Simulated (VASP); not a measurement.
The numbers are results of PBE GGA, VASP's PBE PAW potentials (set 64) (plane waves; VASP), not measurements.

A VASP calculation is set up with these files.

**POSCAR**
```
Be2C
2.1622550
  0.0000000000   1.0000000000   1.0000000000
  1.0000000000   0.0000000000   1.0000000000
  1.0000000000   1.0000000000   0.0000000000
Be C
2 1
Cartesian
  1.5000000000   1.5000000000   1.5000000000
  0.5000000000   0.5000000000   0.5000000000
  0.0000000000   0.0000000000   0.0000000000
```

INCAR:
```
ISMEAR = -1   # Fermi-Dirac
SIGMA = 0.01
SYSTEM = Be2C
LASPH = .TRUE.   # aspherical one-centre terms
LCHARG = .FALSE.
LWAVE = .FALSE.
ISIF = 2
ALGO = Normal
PREC = Accurate
ENCUT = 400   # plane-wave cut-off (eV)
EDIFF = 1E-6   # SCF stop (eV)
NELM = 100
GGA = PE
LREAL = .FALSE.
```

File KPOINTS:
```
Automatic
0
G
 6 6 6
```

POTCAR, in this order: Be C (PBE.64 set). Program: vasp_std.

Gaps are read on the run's mesh, which can miss a band edge.

Problem. Estimate the energy per atom (σ→0), band gap (on the k-mesh).

Solution. 
```
Property                          Result
------------------------  --------------
energy per atom (σ→0)     -5.817 eV/atom
band gap (on the k-mesh)         1.15 eV
```

### OSZICAR
```
...
DAV:   6    -0.175190473865E+02    0.10338E+01   -0.40479E+00   264   0.113E+01    0.219E+00
DAV:   7    -0.174608206966E+02    0.58227E-01   -0.16157E-01   360   0.318E+00    0.127E+00
DAV:   8    -0.174515526156E+02    0.92681E-02   -0.98453E-03   256   0.145E+00    0.147E-01
DAV:   9    -0.174515856376E+02   -0.33022E-04   -0.55292E-05   424   0.696E-02    0.114E-01
DAV:  10    -0.174516274659E+02   -0.41828E-04   -0.15284E-04   272   0.104E-01    0.132E-02
DAV:  11    -0.174516225571E+02    0.49089E-05   -0.39413E-05   288   0.355E-02    0.233E-03
DAV:  12    -0.174516226034E+02   -0.46393E-07   -0.83836E-07   208   0.949E-03
   1 F= -.17451623E+02 E0= -.17451623E+02  d E =-.163407E-13
```

The structure comes from a computed database's Be2C entry; how it stands against other phases isn't given here. The cell was not relaxed at this level. The run is one of a series of settings (KPOINTS 6×6×6 Γ-centred mesh against the base run), some of them coarse on purpose.
